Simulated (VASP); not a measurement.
# BaMgIBrF2 (P4mm) in VASP: notebook, part 2 of 2

VASP 6.6.1.

## Step 4: Single point, LDA

INCAR reads:

```
SYSTEM = BaMgIBrF2
ALGO     = Normal         ! electronic algorithm
EDIFF    = 1E-6           ! SCF threshold, eV
ENCUT    = 520            ! plane-wave cutoff, eV
ISIF     = 2              ! what is computed and relaxed
ISMEAR   = 0              ! smearing method
LASPH    = .TRUE.         ! aspherical terms in the spheres
LCHARG   = .TRUE.         ! write CHGCAR
LELF     = .TRUE.         ! ELF
LREAL    = .FALSE.        ! projectors in reciprocal space
LVHAR    = .TRUE.       
LWAVE    = .FALSE.        ! write WAVECAR
NBANDS   = 29             ! bands
NELM     = 80             ! most SCF steps
PREC     = Accurate       ! precision mode
SIGMA    = 0.01           ! smearing width, eV
```

KPOINTS reads:

```
k-points
0
G
  6 6 4
  0 0 0
```

POSCAR reads:

```
BaMgIBrF2
1.0
    3.9226501710      0.0000000000      0.0000000000
    0.0000000000      3.9226501710      0.0000000000
    0.0000000000      0.0000000000      9.0794280450
Ba Mg I Br F
1 1 1 1 2
Direct
    0.5000000000      0.5000000000      0.8462767914
    0.0000000000      0.0000000000      0.1482853759
    0.0000000000      0.0000000000      0.6351543659
    0.5000000000      0.5000000000      0.3042308766
    0.5000000000      0.0000000000      0.0330262951
    0.0000000000      0.5000000000      0.0330262951
```

Potentials or basis: VASP PAW LDA potentials, release 64 (Ba_sv, Mg, I, Br, F).

Started as:

```console
$ cat potpaw_LDA.64/Ba_sv/POTCAR potpaw_LDA.64/Mg/POTCAR potpaw_LDA.64/I/POTCAR potpaw_LDA.64/Br/POTCAR potpaw_LDA.64/F/POTCAR > POTCAR
$ mpirun -np 1 vasp_std > vasp.out
```

OUTCAR:

```text
SYSTEM = BaMgIBrF2
   EDIFF = 1E-6
   ENCUT = 520
   ISIF = 2
   ISMEAR = 0
   LASPH = .TRUE.
   LREAL = .FALSE.
   NELM = 80
   PREC = Accurate

 ion  position               nearest neighbor table
   1  0.500  0.500  0.846-   5 2.59   6 2.59   5 2.59   6 2.59   3 3.37   3 3.37   3 3.37   3 3.37
                             2 3.90   2 3.90   2 3.90   2 3.90
   2  0.000  0.000  0.148-   5 2.22   6 2.22   6 2.22   5 2.22   4 3.11   4 3.11   4 3.11   4 3.11
                             1 3.90   1 3.90   1 3.90   1 3.90
   3  0.000  0.000  0.635-   1 3.37   1 3.37   1 3.37   1 3.37
   4  0.500  0.500  0.304-   2 3.11   2 3.11   2 3.11   2 3.11
   5  0.500  0.000  0.033-   2 2.22   2 2.22   1 2.59   1 2.59
   6  0.000  0.500  0.033-   2 2.22   2 2.22   1 2.59   1 2.59

  LATTYP: Found a simple tetragonal cell.
 ALAT       =     3.9226501710
 C/A-ratio  =     2.3146157952

  Lattice vectors:

 A1 = (   3.9226501710,   0.0000000000,   0.0000000000)
 A2 = (   0.0000000000,   3.9226501710,   0.0000000000)
 A3 = (   0.0000000000,   0.0000000000,   9.0794280450)

Analysis of symmetry for initial positions (statically):
[... 185 lines left out ...]
 cond. band min:       3.9657208024   @ k =   0.0000   0.0000   0.0000
 fundamental gap:      2.2611763370
 Fermi energy:         1.8157529088

 k-point     1 :       0.0000    0.0000    0.0000
  band No.  band energies     occupation
      1     -24.5306      2.00000
      2     -21.0867      2.00000
      3     -20.6346      2.00000
      4     -11.4299      2.00000
      5     -10.4561      2.00000
      6      -9.5350      2.00000
[... 757 lines left out ...]
     28       9.2877      0.00000
     29      10.2198      0.00000

 [... further k-points ...]

------------------------ aborting loop because EDIFF is reached ----------------------------------------

  FORCE on cell =-STRESS in cart. coord.  units (eV):
  Direction    XX          YY          ZZ          XY          YZ          ZX
  --------------------------------------------------------------------------------------
  -------------------------------------------------------------------------------------
  Total       -1.5625371     -1.5625371     -1.4214447      0.0000000      0.0000000      0.0000000
  in kB      -17.9193924    -17.9193924    -16.3013253      0.0000000      0.0000000      0.0000000
  external PRESSURE =     -17.3800367 kB  Pullay stress =       0.0000000 kB

 VOLUME and BASIS-vectors are now :
 -----------------------------------------------------------------------------
  energy-cutoff  :      520.00
  volume of cell :      139.71
      direct lattice vectors                 reciprocal lattice vectors
     3.922650171  0.000000000  0.000000000     0.254929692  0.000000000  0.000000000
     0.000000000  3.922650171  0.000000000     0.000000000  0.254929692  0.000000000
     0.000000000  0.000000000  9.079428045     0.000000000  0.000000000  0.110139096

 POSITION                                       TOTAL-FORCE (eV/Angst)
 -----------------------------------------------------------------------------------
      1.96133      1.96133      7.68371         0.000000      0.000000      0.043475
      0.00000      0.00000      1.34635         0.000000      0.000000     -0.201541
      0.00000      0.00000      5.76684         0.000000      0.000000     -0.006135
      1.96133      1.96133      2.76224         0.000000      0.000000     -0.115382
      1.96133      0.00000      0.29986         0.000000      0.000000      0.139792
      0.00000      1.96133      0.29986         0.000000     -0.000000      0.139792
 -----------------------------------------------------------------------------------
    total drift:                                0.000000      0.000000     -0.000669

  FREE ENERGIE OF THE ION-ELECTRON SYSTEM (eV)
  ---------------------------------------------------
  free  energy   TOTEN  =       -27.8040981157 eV

  energy  without entropy=      -27.8040981157  energy(sigma->0) =      -27.80409812
```

OSZICAR:

```text
N       E                     dE             d eps       ncg     rms          rms(c)
DAV:   1     0.268490179040E+03    0.26849E+03   -0.18402E+04  1740   0.121E+03
DAV:   2    -0.783349746938E+01   -0.27632E+03   -0.26972E+03  2212   0.253E+02
DAV:   3    -0.293927228723E+02   -0.21559E+02   -0.21458E+02  2283   0.768E+01
DAV:   4    -0.299123760125E+02   -0.51965E+00   -0.51869E+00  2681   0.102E+01
DAV:   5    -0.299186304725E+02   -0.62545E-02   -0.62543E-02  2175   0.994E-01    0.966E+00
DAV:   6    -0.280494012356E+02    0.18692E+01   -0.64435E+00  2046   0.145E+01    0.489E+00
DAV:   7    -0.278970137891E+02    0.15239E+00   -0.40809E-01  2071   0.337E+00    0.256E+00
DAV:   8    -0.278113137561E+02    0.85700E-01   -0.10563E-01  2220   0.193E+00    0.457E-01
DAV:   9    -0.278051414278E+02    0.61723E-02   -0.20148E-02  2142   0.749E-01    0.194E-01
DAV:  10    -0.278046352103E+02    0.50622E-03   -0.34027E-03  2124   0.246E-01    0.171E-01
DAV:  11    -0.278044132657E+02    0.22194E-03   -0.23151E-04  2254   0.818E-02    0.976E-02
DAV:  12    -0.278040991028E+02    0.31416E-03   -0.38061E-04  2234   0.141E-01    0.477E-02
DAV:  13    -0.278041058126E+02   -0.67098E-05   -0.11001E-04  1958   0.367E-02    0.302E-02
DAV:  14    -0.278041021236E+02    0.36891E-05   -0.88819E-06  2294   0.161E-02    0.112E-02
DAV:  15    -0.278040982335E+02    0.38901E-05   -0.10441E-05  2252   0.212E-02    0.675E-03
DAV:  16    -0.278040981157E+02    0.11780E-06   -0.31517E-06  1840   0.701E-03
   1 F= -.27804098E+02 E0= -.27804098E+02  d E =-.331007E-57
```

stdout:

```text
POSCAR found type information on POSCAR BaMgI BrF
 POSCAR found :  5 types and       6 ions
 scaLAPACK will be used
 LDA part: xc-table for (Slater(with rela. corr.)+CA(PZ))
 , standard interpolation
 POSCAR, INCAR and KPOINTS ok, starting setup
 FFT: planning ... GRIDC
 FFT: planning ... GRID_SOFT
 FFT: planning ... GRID
 WAVECAR not read
 entering main loop
```

It took 1.9 min on 1 thread of Intel Xeon Platinum 8559C (Emerald Rapids), shared host; peak memory 0.31 GiB.

What came out:

```
Free energy            : -27.8041 eV
Pressure               : -1.7 GPa
Largest force          : 0.202 eV/Å
Band gap on the k mesh : 2.26 eV
```

Forces on the atoms (eV/Å):
```
Ba   0.000  0.000  0.043
Mg   0.000  0.000 -0.202
I    0.000  0.000 -0.006
Br   0.000  0.000 -0.115
F    0.000  0.000  0.140
F    0.000  0.000  0.140
```

Caveat: spin-orbit coupling is left out, which moves the levels of the heavy elements.

## Step 5: Relaxation of cell and atoms, PBEsol

This run uses another cell than the first one, of 23.56 Å³/atom.

INCAR reads:

```
ALGO = Normal ; EDIFF = 1E-6
EDIFFG = -0.02 ; ENCUT = 600
GGA = PS ; IBRION = 2
ISIF = 3 ; ISMEAR = 0
LASPH = T ; LCHARG = F
LREAL = F ; LWAVE = F
NELM = 80 ; NSW = 80
PREC = Accurate ; SIGMA = 0.03
```

KPOINTS reads:

```
k-points
0
Gamma
  6 6 4
```

POSCAR reads:

```
BaMgIBrF2
1.0
    4.3403425651      0.0000000000      0.0000000000
    0.0000000000      4.3403425651      0.0000000000
    0.0000000000      0.0000000000      7.5021894902
Ba Mg I Br F
1 1 1 1 2
Direct
    0.5000000000      0.5000000000      0.8273960000
    0.0000000000      0.0000000000      0.1851910000
    0.0000000000      0.0000000000      0.6413870000
    0.5000000000      0.5000000000      0.3400980000
    0.5000000000      0.0000000000      0.0029640000
    0.0000000000      0.5000000000      0.0029640000
```

Potentials or basis: VASP PAW PBE potentials, release 64 (Ba_sv, Mg, I, Br, F).

Started as:

```console
$ cat potpaw_PBE.64/Ba_sv/POTCAR potpaw_PBE.64/Mg/POTCAR potpaw_PBE.64/I/POTCAR potpaw_PBE.64/Br/POTCAR potpaw_PBE.64/F/POTCAR > POTCAR
$ mpirun -np 1 vasp_std > vasp.out
```

It took 18 min on 1 thread of Intel Xeon Platinum 8559C (Emerald Rapids), shared host; peak memory 0.41 GiB.

It converged, with:

```
Free energy                           : -26.0159 eV
Relaxed volume                        : 22.99 Å³/atom
Relaxed cell                          : a = 3.940 Å, b = 3.940 Å, c = 8.884 Å, α = 90.00°, β = 90.00°, γ = 90.00°
Space group after relaxing (to 0.1 Å) : P4mm (No. 99)
Energy gained by relaxing             : 118.7 meV/atom
Ionic steps                           : 24
Pressure after relaxing               : 0.0 GPa
Largest force after relaxing          : 0.011 eV/Å
Band gap on the k mesh                : 2.40 eV
```

Forces in eV/Å, atoms in the order of the input:
```
Ba   0.000  0.000  0.008
Mg   0.000  0.000  0.004
I    0.000  0.000  0.002
Br   0.000  0.000 -0.011
F    0.000  0.000 -0.001
F    0.000  0.000 -0.001
```

The path:
| step | energy change (eV) | largest force (eV/Å) | pressure (GPa) | volume (Å³) |
| --- | --- | --- | --- | --- |
| 1 | 0.0000 | 1.1173 | -1.33 | 141.33 |
| 2 | -0.2027 | 0.9167 | -0.73 | 137.38 |
| 3 | -0.4464 | 0.4563 | 2.43 | 125.98 |
| 4 | -0.4514 | 0.5167 | 1.86 | 127.46 |
| 5 | -0.5069 | 0.2135 | -0.70 | 132.65 |
| 6 | -0.5075 | 0.2159 | -0.48 | 132.13 |
| 7 | -0.5299 | 0.1052 | -0.25 | 131.52 |
| 8 | -0.5434 | 0.2433 | 0.14 | 130.55 |
| 9 | -0.5645 | 0.2546 | 0.08 | 130.79 |
| 10 | -0.5921 | 0.4025 | 0.07 | 131.05 |
| 11 | -0.6069 | 0.4265 | 0.10 | 131.43 |
| 12 | -0.6291 | 0.5439 | 0.27 | 132.27 |
| 13 | -0.6685 | 0.3626 | 0.13 | 133.75 |
| 14 | -0.6874 | 0.2968 | 0.08 | 135.48 |
| 15 | -0.7058 | 0.1316 | 0.02 | 136.33 |
| 16 | -0.7096 | 0.1308 | -0.01 | 136.96 |
| 17 | -0.7110 | 0.0245 | 0.10 | 137.08 |
| 18 | -0.7110 | 0.0247 | 0.12 | 137.09 |
| 19 | -0.7113 | 0.0371 | -0.12 | 137.89 |
| 20 | -0.7113 | 0.0313 | -0.06 | 137.71 |
| 21 | -0.7118 | 0.0208 | -0.04 | 137.78 |
| 22 | -0.7120 | 0.0243 | 0.01 | 137.89 |
| 23 | -0.7120 | 0.0233 | 0.00 | 137.88 |
| 24 | -0.7121 | 0.0107 | 0.02 | 137.92 |

Final structure:
```yaml
crystal:
  lattice:
    - [3.94012, 0.00000, 0.00000]
    - [0.00000, 3.94012, 0.00000]
    - [0.00000, 0.00000, 8.88403]
  atoms:
    - { symbol: Ba, position: [0.50000, 0.50000, 0.84163] }
    - { symbol: Mg, position: [0.00000, 0.00000, 0.15012] }
    - { symbol: I, position: [0.00000, 0.00000, 0.62769] }
    - { symbol: Br, position: [0.50000, 0.50000, 0.31029] }
    - { symbol: F, position: [0.50000, 0.00000, 0.03513] }
    - { symbol: F, position: [0.00000, 0.50000, 0.03513] }
```

Levels at points of the mesh, in eV from the valence-band top:
| k point | band 18 | band 19 | band 20 | band 21 | band 22 | band 23 |
| --- | --- | --- | --- | --- | --- | --- |
| (0.00, 0.00, 0.00) | -0.42 | 0.00 | 0.00 | 2.39 | 3.12 | 4.43 |
| (0.50, 0.00, 0.00) | -0.62 | -0.25 | -0.13 | 3.76 | 4.71 | 5.80 |
| (0.50, 0.50, 0.00) | -1.60 | -1.51 | -0.58 | 3.41 | 4.65 | 5.15 |
| (0.00, 0.00, 0.50) | -0.58 | -0.07 | -0.07 | 3.13 | 3.22 | 3.61 |
| (0.50, 0.00, 0.50) | -0.49 | -0.24 | -0.14 | 3.62 | 4.82 | 5.56 |
| (0.50, 0.50, 0.50) | -1.39 | -1.39 | -0.54 | 3.09 | 5.00 | 5.28 |

Caveat: a cell axis changed by over 15 % at a fixed basis, so the end point is rough; the PAW data sets were made with another functional, which shifts forces and pressure a little; spin-orbit coupling is left out, which moves the levels of the heavy elements.

## Step 6: Overview

```tsv
task	level	potentials or basis	cell	cutoff (eV)	smearing	gap on the mesh (eV)	pressure (GPa)	largest force (eV/Å)
single point	PBEsol	VASP PAW PBE potentials, release 64 (Ba_sv, Mg, I, Br, F)	a = 3.923, b = 3.923, c = 9.079 Å, 6 atoms, atomic positions A	520	gaussian 0.03 eV	2.42	0.4	0.15
single point	LDA	VASP PAW LDA potentials, release 64 (Ba_sv, Mg, I, Br, F)	a = 3.923, b = 3.923, c = 9.079 Å, 6 atoms, atomic positions A	520	gaussian 0.01 eV	2.26	-1.7	0.20
relaxation of cell and atoms	PBEsol	VASP PAW PBE potentials, release 64 (Ba_sv, Mg, I, Br, F)	relaxed from a = 4.340, b = 4.340, c = 7.502 Å, 6 atoms, atomic positions B	600	gaussian 0.03 eV	2.40	0.0	0.01
```

Alike in all rows: no spin polarisation; k mesh 6 × 6 × 4.

Caveats: spin-orbit coupling is left out, which moves the levels of the heavy elements; the PAW data sets were made with another functional, which shifts forces and pressure a little (at least some runs); a cell axis changed by over 15 % at a fixed basis, so the end point is rough (at least some runs).

Total energies depend on the potentials used, so only differences within one code and one set of settings carry meaning.
